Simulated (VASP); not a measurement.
# SrIn2Se4 (P1) in VASP: single point with PBEsol

Aim: the single point of SrIn2Se4 with PBEsol.

All numbers are computed with VASP 6.6.1; they aren't measurements. Logs are shortened: lines on timing, memory, paths and dates and some standing lists are left out, and cuts for length are marked.

### 1 The cell of the first run

The typed cell holds 14 atoms: a = 6.424 Å, b = 6.424 Å, c = 11.127 Å, α = 90.00°, β = 90.00°, γ = 119.77°.

### 2 Single point, PBEsol

Input file INCAR:

```
ALGO     = Normal         # electronic algorithm
EDIFF    = 1E-6           # SCF threshold, eV
ENCUT    = 520            # plane-wave cutoff, eV
GGA      = PS             # functional
ISIF     = 2              # what is computed and relaxed
ISMEAR   = 0              # smearing method
LASPH    = T              # aspherical terms in the spheres
LCHARG   = F              # write CHGCAR
LREAL    = F              # projectors in reciprocal space
LWAVE    = F              # write WAVECAR
NBANDS   = 73             # bands
NELM     = 60             # most SCF steps
PREC     = Accurate       # precision mode
SIGMA    = 0.1            # smearing width, eV
```

Input file KPOINTS:

```
k-points
0
Gamma
  3 3 2
```

Input file POSCAR:

```
SrIn2Se4
1.0
    3.2231880000      5.5573690000      0.0000000000
    3.2231880000     -5.5573690000      0.0000000000
    0.0000000000      0.0000000000    -11.1271710000
In Sr Se
4 2 8
Direct
    0.2333738153      0.7695487570      0.0058822678
    0.7745922502      0.2420623786      0.0003791620
    0.7750522574      0.2297274824      0.5021125316
    0.2250509833      0.7537380293      0.5059325502
    0.5027817916      0.4931846243      0.7430073646
    0.4996128619      0.5082430249      0.2527330622
    0.6590829838      0.7768329479     -0.0010220927
    0.3408466230      0.1975091912     -0.0022541219
    0.7849843327      0.6352843578      0.4980922824
    0.2078412210      0.3550061835      0.4972399543
    0.5009310707      0.0142070472      0.6863879417
    0.0089809403      0.5051243492      0.8209103644
    0.5028662640      0.0150219262      0.3128327047
   -0.0198483831      0.4851479560      0.1771630004
```

Potentials or basis: VASP PAW PBE potentials, release 64 (In_d, Sr_sv, Se).

Started as:

```sh
> cat potpaw_PBE.64/In_d/POTCAR potpaw_PBE.64/Sr_sv/POTCAR potpaw_PBE.64/Se/POTCAR > POTCAR
> mpirun -np 1 vasp_std > vasp.out
```

OUTCAR:

```text
EDIFF = 1E-6
   ENCUT = 520
   GGA = PS
   ISIF = 2
   ISMEAR = 0
   LASPH = T
   LREAL = F
   NELM = 60
   PREC = Accurate

 ion  position               nearest neighbor table
   1  0.233  0.770  0.006-   8 2.48  14 2.58  12 2.60   7 2.71   2 3.20   2 3.29   6 4.02   5 4.21

   2  0.775  0.242  0.000-  14 2.45  12 2.57   8 2.66   7 2.70   1 3.20   1 3.29   5 4.08   6 4.11

   3  0.775  0.230  0.502-  10 2.48   9 2.57  11 2.61  13 2.65   4 3.17   4 3.33   5 4.01   6 4.14

   4  0.225  0.754  0.506-  10 2.51   9 2.54  11 2.65  13 2.76   3 3.17   3 3.33   5 3.99   6 4.04

   5  0.503  0.493  0.743-  11 3.14   9 3.15  10 3.19   7 3.26   8 3.28  12 3.33  12 3.33  11 3.41
                             4 3.99   3 4.01   2 4.08   1 4.21
   6  0.500  0.508  0.253-   9 3.16  10 3.17   7 3.20  13 3.25  14 3.27  13 3.31   8 3.32  14 3.37
                             1 4.02   4 4.04   2 4.11   3 4.14
   7  0.659  0.777  0.999-   2 2.70   1 2.71   6 3.20   5 3.26
   8  0.341  0.198  0.998-   1 2.48   2 2.66   5 3.28   6 3.32
   9  0.785  0.635  0.498-   4 2.54   3 2.57   5 3.15   6 3.16
  10  0.208  0.355  0.497-   3 2.48   4 2.51   6 3.17   5 3.19
  11  0.501  0.014  0.686-   3 2.61   4 2.65   5 3.14   5 3.41
  12  0.009  0.505  0.821-   2 2.57   1 2.60   5 3.33   5 3.33
  13  0.503  0.015  0.313-   3 2.65   4 2.76   6 3.25   6 3.31
  14  0.980  0.485  0.177-   2 2.45   1 2.58   6 3.27   6 3.37

  LATTYP: Found a base centered orthorhombic cell.
 ALAT       =     6.4463760000
 B/A-ratio  =     1.7241839446
 C/A-ratio  =     1.7261126251

  Lattice vectors:

 A1 = (   3.2231880000,   5.5573690000,   0.0000000000)
 A2 = (   3.2231880000,  -5.5573690000,   0.0000000000)
 A3 = (   0.0000000000,   0.0000000000, -11.1271710000)

Analysis of symmetry for initial positions (statically):
=====================================================================
 Subroutine PRICEL returns:
 Original cell was already a primitive cell.

 Routine SETGRP: Setting up the symmetry group for a
 base centered orthorhombic supercell.

 Subroutine GETGRP returns: Found  1 space group operations
 (whereof  1 operations were pure point group operations)
 out of a pool of  8 trial point group operations.

The static configuration has the point symmetry C_1 .

Analysis of symmetry for dynamics (positions and initial velocities):
=====================================================================
 Subroutine PRICEL returns:
 Original cell was already a primitive cell.

 Routine SETGRP: Setting up the symmetry group for a
 base centered orthorhombic supercell.

 Subroutine GETGRP returns: Found  1 space group operations
 (whereof  1 operations were pure point group operations)
 out of a pool of  8 trial point group operations.

The dynamic configuration has the point symmetry C_1 .

 Subroutine INISYM returns: Found  1 space group operations
 (whereof  1 operations are pure point group operations),
 and found     1 'primitive' translations

----------------------------------------------------------------------------------------

                                     Primitive cell

  volume of cell :     398.6297

  direct lattice vectors                    reciprocal lattice vectors
     3.223188000  5.557369000  0.000000000     0.155125919  0.089970632  0.000000000
     3.223188000 -5.557369000  0.000000000     0.155125919 -0.089970632  0.000000000
     0.000000000  0.000000000-11.127171000     0.000000000  0.000000000 -0.089870103

  length of vectors
     6.424429242  6.424429242 11.127171000     0.179328652  0.179328652  0.089870103

  position of ions in fractional coordinates (direct lattice)
     0.233373815  0.769548757  0.005882268
     0.774592250  0.242062379  0.000379162
     0.775052257  0.229727482  0.502112532
     0.225050983  0.753738029  0.505932550
     0.502781792  0.493184624  0.743007365
     0.499612862  0.508243025  0.252733062
     0.659082984  0.776832948  0.998977907
     0.340846623  0.197509191  0.997745878
     0.784984333  0.635284358  0.498092282
     0.207841221  0.355006184  0.497239954
[... 30 lines left out ...]
 Generating k-lattice:

  Cartesian coordinates                     Fractional coordinates (reciprocal lattice)
     0.051708640  0.029990211  0.000000000     0.333333333 -0.000000000  0.000000000
     0.051708640 -0.029990211  0.000000000    -0.000000000  0.333333333  0.000000000
     0.000000000  0.000000000 -0.044935051     0.000000000  0.000000000  0.500000000

  Length of vectors
     0.059776217  0.059776217  0.044935051

  Shift w.r.t. Gamma in fractional coordinates (k-lattice)
     0.000000000  0.000000000  0.000000000

 Subroutine IBZKPT returns following result:
 ===========================================

 Found     10 irreducible k-points:

 Following reciprocal coordinates:
            Coordinates               Weight
  0.000000  0.000000  0.000000      1.000000
  0.333333  0.000000  0.000000      2.000000
  0.000000  0.333333  0.000000      2.000000
  0.333333  0.333333  0.000000      2.000000
 -0.333333  0.333333  0.000000      2.000000
  0.000000  0.000000  0.500000      1.000000
  0.333333  0.000000  0.500000      2.000000
  0.000000  0.333333  0.500000      2.000000
  0.333333  0.333333  0.500000      2.000000
 -0.333333  0.333333  0.500000      2.000000
   k-points           NKPTS =     10   k-points in BZ     NKDIM =     10   number of bands    NBANDS=     73
   number of dos      NEDOS =    301   number of ions     NIONS =     14
   total plane-waves  NPLWV = 193536
   dimension x,y,z NGX =    48 NGY =   48 NGZ =   84
   dimension x,y,z NGXF=    96 NGYF=   96 NGZF=  168
   ions per type =               4   2   8
   NGX,Y,Z   is equivalent  to a cutoff of  12.42, 12.42, 12.55 a.u.
   NGXF,Y,Z  is equivalent  to a cutoff of  24.84, 24.84, 25.10 a.u.
 SYSTEM =  unknown system
   PREC   = accura    normal or accurate (medium, high low for compatibility)
   ISTART =      0    job   : 0-new  1-cont  2-samecut
   ICHARG =      2    charge: 1-file 2-atom 10-const
   ISPIN  =      1    spin polarized calculation?
   LNONCOLLINEAR =      F non collinear calculations
   LSORBIT =      F    spin-orbit coupling
   LASPH  =      T    aspherical Exc in radial PAW
   ENCUT  =  520.0 eV  38.22 Ry    6.18 a.u.  11.95 11.95 20.69*2*pi/ulx,y,z
   NELM   =     60;   NELMIN=  2; NELMDL= -5     # of ELM steps
   EDIFF  = 0.1E-05   stopping-criterion for ELM
   LREAL  =      F    real-space projection
   EDIFFG = 0.1E-04   stopping-criterion for IOM
   NSW    =      0    number of steps for IOM
   IBRION =     -1    ionic relax: 0-MD 1-quasi-New 2-CG
   NFREE  =      0    steps in history (QN), initial steepest desc. (CG)
   ISIF   =      2    stress and relaxation
   ISYM   =      2    0-nonsym 1-usesym 2-fastsym
   POTIM  = 0.5000    time-step for ionic-motion
   TEBEG  =    0.0;   TEEND  =   0.0 temperature during run
   PSTRESS=    0.0 pullay stress
   NELECT =     120.0000    total number of electrons
   NUPDOWN=      -1.0000    fix difference up-down
   EMIN   =  10.00;   EMAX   =-10.00  energy-range for DOS
   EFERMI =   0.00;   METHOD = LEGACY
   ISMEAR =     0;   SIGMA  =   0.10  broadening in eV -4-tet -1-fermi 0-gaus
   EFERMI_NEDOS =   21; number of points for ismear=-14 and -15
   IALGO  =     38    algorithm
   IMIX   =      4    mixing-type and parameters
     AMIX     =   0.40;   BMIX     =  1.00
     AMIX_MAG =   1.60;   BMIX_MAG =  1.00
  volume/ion in A,a.u.               =      28.47       192.15
  Fermi-wavevector in a.u.,A,eV,Ry     =   1.097182  2.073373 16.378809  1.203809
  Thomas-Fermi vector in A             =   2.233537
   LORBIT       =      0    0 simple, 1 ext, 2 COOP (PROOUT), +10 PAW based schemes
   GGA     = PS    functional components
   LHFCALC =     F    Hartree Fock is set to
   AEXX    =    0.0000 exact exchange contribution
   IVDW    =     0    specifies the selected vdW correction
   LEPSILON=     F    determine dielectric tensor
   LRPA    =     F    only Hartree local field effects (RPA)
 non-spin polarized calculation
 Gauss-broadening in eV      SIGMA  =   0.10
  energy-cutoff  :      520.00
  volume of cell :      398.63
 maximum number of plane-waves:     10798
   NGX = 23   NGY = 23   NGZ = 41

 number of electron     120.0000017 magnetization

 Free energy of the ion-electron system (eV)
  ---------------------------------------------------
  ext. energy  EPLUGINS =         0.00000000
  ---------------------------------------------------
  free energy    TOTEN  =       -59.43248894 eV

  energy without entropy =      -59.43248894  energy(sigma->0) =      -59.43248894

 E-fermi :   3.5167     XC(G=0):  -9.0944

 val. band max:        2.9626841987   @ k =   0.0000   0.0000   0.0000
 cond. band min:       4.5066854406   @ k =   0.0000   0.0000   0.0000
 fundamental gap:      1.5440012419
 Fermi energy:         3.5167295200

 k-point     1 :       0.0000    0.0000    0.0000
  band No.  band energies     occupation
      1     -31.5839      2.00000
      2     -31.5773      2.00000
      3     -13.6844      2.00000
      4     -13.6411      2.00000
      5     -13.6347      2.00000
      6     -13.6285      2.00000
[... 739 lines left out ...]
     71       7.7188      0.00000
     72       7.7762      0.00000
 [bands above 72 left out]

------------------------ aborting loop because EDIFF is reached ----------------------------------------

  FORCE on cell =-STRESS in cart. coord.  units (eV):
  Direction    XX          YY          ZZ          XY          YZ          ZX
  --------------------------------------------------------------------------------------
  -------------------------------------------------------------------------------------
  Total        9.4823493      1.6187692      0.0051067     -1.2279941     -0.0542154     -1.2310374
  in kB       38.1115753      6.5061773      0.0205247     -4.9355689     -0.2179032     -4.9478006
  external PRESSURE =      14.8794258 kB  Pullay stress =       0.0000000 kB

 VOLUME and BASIS-vectors are now :
 -----------------------------------------------------------------------------
  energy-cutoff  :      520.00
  volume of cell :      398.63
      direct lattice vectors                 reciprocal lattice vectors
     3.223188000  5.557369000  0.000000000     0.155125919  0.089970632  0.000000000
     3.223188000 -5.557369000  0.000000000     0.155125919 -0.089970632  0.000000000
     0.000000000  0.000000000-11.127171000     0.000000000  0.000000000 -0.089870103

 POSITION                                       TOTAL-FORCE (eV/Angst)
 -----------------------------------------------------------------------------------
      3.23261     -2.97972     -0.06545        -0.041038      0.597581      0.133280
      3.27687      2.95947     -0.00422        -1.391228      0.652331      0.819636
      3.23859      3.03057     -5.58709        -1.349762     -0.204090      0.231062
      3.15482     -2.93811     -5.62960         1.556104     -0.708337      0.301211
      3.21019      0.05334     -8.26757         0.104891     -0.191522     -0.472774
      3.24851     -0.04796     -2.81220        -0.014675     -0.021395      0.377654
      4.62823     -0.65438    -11.11580         0.296592     -0.881680     -0.014040
      1.73522      0.79658    -11.10209         0.488166     -0.405305     -0.026142
      4.57779      0.83194     -5.54236         0.391356     -0.689546     -0.027721
      1.81416     -0.81785     -5.53287        -0.047527      1.253095     -0.044450
      1.66039      2.70490     -7.63756        -0.339001      0.342003      0.382332
      1.65706     -2.75725     -9.13441        -0.013099      0.006495      0.404008
      1.66925      2.71113     -3.48094        -0.450509      0.188368     -0.825105
      4.72294      2.75092     -1.97132         0.809730      0.062003     -1.238950
 -----------------------------------------------------------------------------------
    total drift:                                0.000213      0.000817      0.001170

  FREE ENERGIE OF THE ION-ELECTRON SYSTEM (eV)
  ---------------------------------------------------
  free  energy   TOTEN  =       -59.4324889380 eV

  energy  without entropy=      -59.4324889380  energy(sigma->0) =      -59.43248894
```

Run time: 8.6 min. Hardware: 1 thread of Intel Xeon 8481C, shared host; peak memory 0.6 GiB.

What came out:

* Free energy: -59.4325 eV
* Pressure: 1.5 GPa
* Largest force: 1.742 eV/Å
* Band gap on the k mesh: 1.54 eV

Forces on the atoms (eV/Å):
```
In  -0.041  0.598  0.133
In  -1.391  0.652  0.820
In  -1.350 -0.204  0.231
In   1.556 -0.708  0.301
Sr   0.105 -0.192 -0.473
Sr  -0.015 -0.021  0.378
Se   0.297 -0.882 -0.014
Se   0.488 -0.405 -0.026
Se   0.391 -0.690 -0.028
Se  -0.048  1.253 -0.044
Se  -0.339  0.342  0.382
Se  -0.013  0.006  0.404
Se  -0.451  0.188 -0.825
Se   0.810  0.062 -1.239
```

Levels at points of the mesh, in eV from the valence-band top:
| k point | band 57 | band 58 | band 59 | band 60 | band 61 | band 62 | band 63 | band 64 |
| --- | --- | --- | --- | --- | --- | --- | --- | --- |
| (0.00, 0.00, 0.00) | -0.54 | -0.46 | -0.30 | 0.00 | 1.54 | 2.69 | 2.82 | 3.19 |
| (0.00, 0.00, 0.50) | -0.46 | -0.29 | -0.28 | -0.05 | 1.99 | 2.17 | 3.07 | 3.33 |

Caveat: the PAW data sets were made with another functional, which shifts forces and pressure a little; spin-orbit coupling is left out, which moves the levels of the heavy elements. A k mesh can miss the band edges.
